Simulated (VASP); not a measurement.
The system is CdTeO3.

```
CELL_PARAMETERS angstrom
2.91629 0.00000 0.00000
0.00000 4.79213 0.00000
0.00000 0.00000 6.11651
ATOMIC_POSITIONS crystal
Cd 0.50000 0.50000 0.50000
Te 0.50000 0.50000 0.00000
O 0.28276 0.00000 0.50000
O 0.71724 0.00000 0.50000
O 0.50000 0.00000 0.00000
```

The cell was built by a generator and needn't be a form met in nature.

- Program: VASP 6.6.1
- Task: relaxation of cell and atoms
- Functional: PBE
- Potentials or basis: VASP PAW PBE potentials, release 64 (Cd, Te, O)
- Cutoff: 520 eV
- k mesh: 5 × 3 × 3
- Occupations: gaussian, width 0.15 eV
- Spin: no spin polarisation

At the start: pressure 9.8 GPa; volume 17.10 Å³/atom.

**Question.** How do energy, volume and symmetry change on relaxing?

**Answer.** Over 18 steps the energy falls by 581.9 meV/atom and the volume is 18.71 Å³/atom (+9.5 %); space group Pmmm (No. 47, to 0.05 Å).

Step by step:
| step | energy change (eV) | largest force (eV/Å) | pressure (GPa) | volume (Å³) |
| --- | --- | --- | --- | --- |
| 1 | 0.0000 | 2.4787 | 9.80 | 85.48 |
| 2 | -2.3341 | 6.2504 | -0.19 | 97.07 |
| 3 | -2.3317 | 6.4872 | 0.20 | 97.47 |
| 4 | -1.2328 | 2.1339 | -10.11 | 104.74 |
| 5 | -2.7535 | 1.0829 | -5.34 | 99.92 |
| 6 | -2.7749 | 0.5577 | -4.99 | 99.56 |
| 7 | -2.7804 | 0.0584 | -4.52 | 99.18 |
| 8 | -2.8897 | 0.6285 | 0.46 | 94.32 |
| 9 | -2.8902 | 0.5914 | 0.11 | 94.60 |
| 10 | -2.8990 | 0.2795 | -0.32 | 94.06 |
| 11 | -2.9000 | 0.1517 | -0.50 | 94.17 |
| 12 | -2.8996 | 0.0580 | -0.18 | 94.21 |
| 13 | -2.9049 | 0.0156 | -0.01 | 93.93 |
| 14 | -2.9081 | 0.1931 | 0.35 | 93.21 |
| 15 | -2.9088 | 0.1616 | 0.33 | 93.37 |
| 16 | -2.9088 | 0.1325 | 0.27 | 93.49 |
| 17 | -2.9093 | 0.1848 | 0.97 | 93.44 |
| 18 | -2.9096 | 0.0784 | 0.12 | 93.57 |

Final structure:
```
Cd Te O
1.0
     3.60469    0.00000    0.00000
     0.00000    4.22351    0.00000
     0.00000    0.00000    6.14605
Cd Te O
1 1 3
Direct
  0.50000 0.50000 0.50000
  0.50000 0.50000 0.00000
  0.30169 0.00000 0.50000
  0.69831 0.00000 0.50000
  0.50000 0.00000 0.00000
```

Caveat: the k mesh is coarse (spacing up to 0.44 Å⁻¹), so the values aren't converged.

Run time: the PBE cell relaxation behind this (5 atoms in its input) took 2.4 min on one MPI rank of Intel Xeon Platinum 8259CL (Skylake/Cascade Lake). The command was `mpirun -np 1 vasp_std > vasp.out`. The host was shared with other jobs.
